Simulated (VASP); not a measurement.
All values below come from PBE GGA with D3 dispersion (zero damping), VASP's PBE PAW potentials (set 64) (plane waves; VASP). For the first row: Settings: 520 eV cut-off, 12×12×12 Γ-centred mesh, first-order Methfessel-Paxton smearing of 0.10 eV, potentials Al Ru_pv.

```
system            energy (eV/atom)
----------------  ----------------
RuAl (CsCl type)           -7.5425
Al (fcc)                   -3.9164
Ru (hcp)                   -9.7901
```

The references are the elements' solids at the same level; no temperature or zero-point terms are added.

**Question.** What is the formation energy per atom of RuAl?

**Answer.** The references average (1×(-3.9164) + 1×(-9.7901))/2 = -6.8533 eV, so the formation energy is -7.5425 − (-6.8533) = -0.689 eV/atom.
